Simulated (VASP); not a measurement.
A run of VASP 6.6.1 is set up as follows.

INCAR

```
SYSTEM = WSeS
PREC = Accurate
ENCUT = 520
EDIFF = 1E-6
ISMEAR = 0
SIGMA = 0.05
LREAL = .FALSE.
LASPH = .TRUE.
NELM = 100
ALGO = Fast
ISIF = 2
LWAVE = .FALSE.
LCHARG = .FALSE.
LDIPOL = .TRUE.
IDIPOL = 3
DIPOL = 0.5 0.5 0.397
GGA = PE
IVDW = 12
NBANDS = 35
```

KPOINTS

```
regular mesh
0
G
  9 9 1
  0 0 0
```

POSCAR

```
WSeS
1.0
    3.2215140544      0.0000000000      0.0000000000
   -1.6107570272      2.7899130098      0.0000000000
    0.0000000000      0.0000000000     24.0220193920
W S Se
2 2 2
Direct
    0.0000000000      0.0000000000      0.2588655007
    0.1666666667      0.6666666667      0.5346572703
    0.3333333333      0.6666666667      0.3230789872
    0.5000000000      1.3333333333      0.4704437837
    0.3333333333      0.6666666667      0.1873281312
    0.5000000000      1.3333333333      0.6061946398
```

Potentials or basis: VASP PAW PBE potentials, release 64 (W_sv, S, Se).

Command:

```bash
$ cat potpaw_PBE.64/W_sv/POTCAR potpaw_PBE.64/S/POTCAR potpaw_PBE.64/Se/POTCAR > POTCAR
$ mpirun -np 1 vasp_std > vasp.out
```

Q: What does it give for the largest force?

A: 0.087 eV/Å.

Q: Estimate the band gap on the k mesh.

A: 1.55 eV, indirect (least direct gap 1.80 eV).

Forces in eV/Å, atoms in the order of the input:
```
W   -0.002  0.001  0.087
W    0.002 -0.001 -0.085
S   -0.010  0.007  0.067
S    0.011 -0.006 -0.068
Se  -0.001  0.000 -0.035
Se  -0.001  0.000  0.034
```

Caveat: spin-orbit coupling is left out, which moves the levels of the heavy elements.

The PBE+D3(BJ) single point behind this (6 atoms in its input) took 7.3 min on one MPI rank of Intel Xeon Platinum 8175M (Skylake/Cascade Lake). The host was shared, so the time is rough.
